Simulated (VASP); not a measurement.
Computed with PW91 GGA, VASP's PBE PAW potentials (set 64) (plane waves; VASP).

Input for VASP

**INCAR**
```
LMAXMIX = 4
ISYM = 0
ALGO = All
EDIFF = 1E-6
PREC = Normal
NELM = 200   ! most electronic steps
SYSTEM = Pd atom
MAGMOM = 0
GGA = 91
LWAVE = .False.
LASPH = .True.
LORBIT = 10
ISMEAR = 0
LREAL = .False.
ISPIN = 2   ! spin-polarised
SIGMA = 0.01
LCHARG = .False.
NUPDOWN = 0
ENCUT = 520   ! plane-wave cut-off (eV)
```

POSCAR:
```
Pd atom
1
   12.0000000000     0.0000000000     0.0000000000
    0.0000000000    12.5000000000     0.0000000000
    0.0000000000     0.0000000000    13.0000000000
Pd
1
Direct
  0.0000000000   0.0000000000   0.0000000000
```

**KPOINTS**
```
K-points
0
Gamma
 1 1 1
```

POTCAR, in this order: Pd (PBE.64 set). Program: vasp_gam. Read from the step before: WAVECAR.

The run wrote:

File OSZICAR:
```
       N       E                     dE             d eps       ncg     rms           ort
SDA:   1    -0.148456963284E+01   -0.14846E+01    0.00000E+00     9   0.482E-02   0.000E+00
CGA:   2    -0.148558097180E+01   -0.10113E-02   -0.10110E-02     9   0.137E-02   0.425E-04
CGA:   3    -0.148588122293E+01   -0.30025E-03   -0.30041E-03     9   0.308E-04  -0.976E-05
CGA:   4    -0.148589296789E+01   -0.11745E-04   -0.11514E-04     9   0.310E-05   0.133E-05
SDA:   5    -0.148589426480E+01   -0.12969E-05   -0.16332E-05     9   0.211E-05  -0.118E-05
CGA:   6    -0.148589443824E+01   -0.17344E-06   -0.24296E-06     9   0.215E-06   0.522E-06
   1 F= -.14858944E+01 E0= -.14858944E+01  d E =-.317632E-11  mag=     0.0000
```

**OUTCAR**
```
------------------------ aborting loop because EDIFF is reached ----------------------------------------
  FORCE on cell =-STRESS in cart. coord.  units (eV):
  Direction    XX          YY          ZZ          XY          YZ          ZX
  --------------------------------------------------------------------------------------
  Total       -0.0114827     -0.0096100     -0.0100657     -0.0000005      0.0000003      0.0000005
  in kB       -0.0094345     -0.0078959     -0.0082703     -0.0000004      0.0000003      0.0000004
  external PRESSURE =      -0.0085336 kB  Pullay stress =       0.0000000 kB
  volume of cell :     1950.00
      direct lattice vectors                 reciprocal lattice vectors
    12.000000000  0.000000000  0.000000000     0.083333333  0.000000000  0.000000000
     0.000000000 12.500000000  0.000000000     0.000000000  0.080000000  0.000000000
     0.000000000  0.000000000 13.000000000     0.000000000  0.000000000  0.076923077
 POSITION                                       TOTAL-FORCE (eV/Angst)
 -----------------------------------------------------------------------------------
      0.00000      0.00000      0.00000        -0.000000     -0.000000      0.000000
 -----------------------------------------------------------------------------------
    total drift:                               -0.000000     -0.000000      0.000000
  FREE ENERGIE OF THE ION-ELECTRON SYSTEM (eV)
  ---------------------------------------------------
  free  energy   TOTEN  =        -1.4858944382 eV

  energy  without entropy=       -1.4858944382  energy(sigma->0) =       -1.48589444

 total charge

# of ion       s       p       d       tot
------------------------------------------
    1        0.000   0.000   9.178   9.178

 magnetization (x)

# of ion       s       p       d       tot
------------------------------------------
    1       -0.000   0.000   0.000   0.000
```
(Selected blocks of OUTCAR.)

The atom is in its closed-shell 4d¹⁰ state, the known ground state of Pd.

The cell is a free atom in a box.
